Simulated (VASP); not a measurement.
OSZICAR of a VASP run on CuInS₂ (space group I-42d):

**OSZICAR**
```
       N       E                     dE             d eps       ncg     rms          rms(c)
DAV:   1     0.630698721552E+03    0.63070E+03   -0.23463E+04  1548   0.141E+03
DAV:   2     0.595719225020E+02   -0.57113E+03   -0.55739E+03  1563   0.398E+02
DAV:   3    -0.293780539335E+02   -0.88950E+02   -0.87561E+02  2033   0.182E+02
DAV:   4    -0.349342322119E+02   -0.55562E+01   -0.55134E+01  2280   0.476E+01
DAV:   5    -0.351148999129E+02   -0.18067E+00   -0.18037E+00  2416   0.861E+00    0.184E+01
DAV:   6    -0.342372789584E+02    0.87762E+00   -0.37971E+01  2159   0.899E+01    0.121E+01
DAV:   7    -0.323683579964E+02    0.18689E+01   -0.11109E+01  2184   0.778E+01    0.777E+00
DAV:   8    -0.326671924039E+02   -0.29883E+00   -0.35840E+00  2384   0.155E+01    0.425E+00
DAV:   9    -0.325305654329E+02    0.13663E+00   -0.13417E+00  2148   0.188E+01    0.127E+00
DAV:  10    -0.325357881804E+02   -0.52227E-02   -0.18220E-01  2093   0.831E+00    0.613E-01
DAV:  11    -0.325311901056E+02    0.45981E-02   -0.48828E-02  2232   0.370E+00    0.201E-01
DAV:  12    -0.325316172795E+02   -0.42717E-03   -0.57855E-03  2272   0.556E-01    0.135E-01
DAV:  13    -0.325316418477E+02   -0.24568E-04   -0.23958E-04  2456   0.100E-01    0.157E-01
DAV:  14    -0.325316562154E+02   -0.14368E-04   -0.11817E-05  2016   0.414E-02    0.184E-01
DAV:  15    -0.325317987103E+02   -0.14249E-03   -0.24747E-04  1728   0.921E-02    0.387E-01
DAV:  16    -0.325317384282E+02    0.60282E-04   -0.52717E-05  2272   0.105E-01    0.325E-01
DAV:  17    -0.325316821180E+02    0.56310E-04   -0.38876E-05  1856   0.983E-02    0.273E-01
DAV:  18    -0.325315913196E+02    0.90798E-04   -0.42646E-04  2056   0.329E-01    0.962E-02
DAV:  19    -0.325315928791E+02   -0.15596E-05   -0.74913E-05  2208   0.454E-02    0.527E-02
DAV:  20    -0.325315950222E+02   -0.21430E-05   -0.14579E-06  1192   0.146E-02    0.611E-02
DAV:  21    -0.325315916231E+02    0.33991E-05   -0.37112E-06  1672   0.155E-02    0.368E-02
DAV:  22    -0.325315921844E+02   -0.56129E-06   -0.50282E-05  2424   0.670E-02    0.437E-02
DAV:  23    -0.325315867721E+02    0.54123E-05   -0.24638E-05  2000   0.589E-02    0.950E-03
DAV:  24    -0.325315866405E+02    0.13155E-06   -0.12888E-06   944   0.170E-02
   1 F= -.32531587E+02 E0= -.32531586E+02  d E =-.319089E-06
```

Which electronic solver shows in the log?

It is blocked Davidson (ALGO = Normal, or the opening steps of other solvers). The INCAR had ALGO = Normal.

Can the final energy be trusted as converged?

Self-consistency was reached. It stopped with EDIFF = 1E-6, NELM = 100 (PBE GGA, plane waves, VASP's PBE PAW potentials (set 64)).

The structure is a typed CuInS2 crystal. The cell was not relaxed at this level.
